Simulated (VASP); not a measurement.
```yaml
crystal:
  lattice:
    - [4.19604, 0.00000, 0.00000]
    - [-2.09802, 3.63388, 0.00000]
    - [0.00000, 0.00000, 4.84703]
  atoms:
    - { symbol: Mn, position: [0.33333, 0.66667, 0.93748], spin: 3.0 }
    - { symbol: Mn, position: [0.66667, 0.33333, 0.43748], spin: 3.0 }
    - { symbol: As, position: [0.33333, 0.66667, 0.43752], spin: -0.1 }
    - { symbol: As, position: [0.66667, 0.33333, 0.93752], spin: -0.1 }
```

Calculation: PBEsol GGA, VASP's PBE PAW potentials (set 64) (plane waves; VASP). Run with 400 eV cut-off, Gaussian smearing of 0.050 eV, potentials Mn_pv As.

### Question
Give the spin-up energies of bands 11 to 24 at the high-symmetry points, in eV from the Fermi level.

### Answer

| band | Γ | M | K | A | L | H |
|---|---|---|---|---|---|---|
| 11 | -4.24 | -3.95 | -3.93 | -4.29 | -3.84 | -4.30 |
| 12 | -3.77 | -3.83 | -3.85 | -4.29 | -3.84 | -4.30 |
| 13 | -3.77 | -3.50 | -3.85 | -4.29 | -3.77 | -3.51 |
| 14 | -2.88 | -3.11 | -3.35 | -4.29 | -3.77 | -3.51 |
| 15 | -2.88 | -2.64 | -2.83 | -2.11 | -2.22 | -2.54 |
| 16 | -2.32 | -2.47 | -2.35 | -2.11 | -2.22 | -2.54 |
| 17 | -2.03 | -2.01 | -2.03 | -2.11 | -2.20 | -1.80 |
| 18 | -2.03 | -1.87 | -2.03 | -2.11 | -2.20 | -1.80 |
| 19 | -0.46 | -1.73 | -1.82 | 0.67 | -1.57 | -1.54 |
| 20 | 0.42 | -1.11 | -0.68 | 0.67 | -1.57 | -1.54 |
| 21 | 0.42 | -0.75 | -0.68 | 1.71 | -0.14 | -1.20 |
| 22 | 1.08 | -0.25 | -0.53 | 1.71 | -0.14 | -1.20 |
| 23 | 2.33 | -0.18 | -0.28 | 1.71 | 2.27 | 3.72 |
| 24 | 2.69 | 1.02 | -0.28 | 1.71 | 2.27 | 3.72 |

### Question
Give the spin-down energies of bands 11 to 24 at the high-symmetry points, in eV from the Fermi level.

### Answer

```csv
band,Γ,M,K,A,L,H
11,-3.35,-3.51,-3.26,-3.11,-2.84,-3.71
12,-2.39,-2.76,-3.05,-3.11,-2.84,-3.71
13,-2.39,-2.67,-3.05,-3.11,-2.64,-2.22
14,-0.29,-0.91,-1.11,-3.11,-2.64,-2.22
15,-0.29,-0.67,-0.72,0.80,0.15,-0.10
16,-0.25,-0.17,-0.54,0.80,0.15,-0.10
17,0.98,0.57,0.52,0.80,0.56,0.93
18,0.98,0.59,0.52,0.80,0.56,0.93
19,1.07,0.97,0.59,2.05,1.28,1.31
20,1.60,1.25,1.32,2.05,1.28,1.31
21,2.47,1.44,1.59,3.37,1.88,1.34
22,2.47,1.59,1.59,3.37,1.88,1.34
23,3.46,1.63,1.71,3.37,3.57,4.61
24,4.15,2.08,1.71,3.37,3.57,4.61
```

It has no gap at this level: it comes out as a metal or semimetal.

The structure was generated: MnAs was put into the wurtzite type (P6_3mc), which need not be its known phase. It was relaxed first, which changed the volume by -30 %. The relaxed cell has space group P6_3/mmc.
